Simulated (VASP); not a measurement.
Input:

```
CELL_PARAMETERS angstrom
     -2.04291     2.04291     6.69283
      2.04291    -2.04291     6.69283
      2.04291     2.04291    -6.69283
ATOMIC_POSITIONS crystal
  Ba 0.00000 0.00000 0.00000
  Zn 0.75000 0.25000 0.50000
  Zn 0.25000 0.75000 0.50000
  As 0.63537 0.63537 0.00000
  As 0.36463 0.36463 0.00000
```

The numbers are results of PBEsol GGA, VASP's PBE PAW potentials (set 64) (plane waves; VASP 6.6.1), not measurements. Numerical set-up: 400 eV cut-off, 12×12×12 Γ-centred mesh, tetrahedra with Blöchl corrections, potentials Ba_sv Zn As.

The cores are frozen, which limits the accuracy of field gradients.

Give the principal components of the electric field gradient (V/Å²) and the asymmetry η at each nucleus.

| atom | Vxx | Vyy | Vzz | η |
|---|---|---|---|---|
| Ba1 | 1.7 | 1.7 | -3.4 | 0.00 |
| Zn2 | 1.9 | 1.9 | -3.9 | 0.01 |
| Zn3 | 1.9 | 1.9 | -3.9 | 0.01 |
| As4 | -4.2 | -4.2 | 8.5 | 0.00 |
| As5 | -4.2 | -4.2 | 8.5 | 0.00 |

Zn sits on a fourfold rotoinversion axis, so symmetry makes its η exactly 0; the 0.01 is numerical noise.

The structure comes from a computed database's BaZn2As2 entry (I4/mmm); how it stands against other phases isn't given here. It was relaxed first.
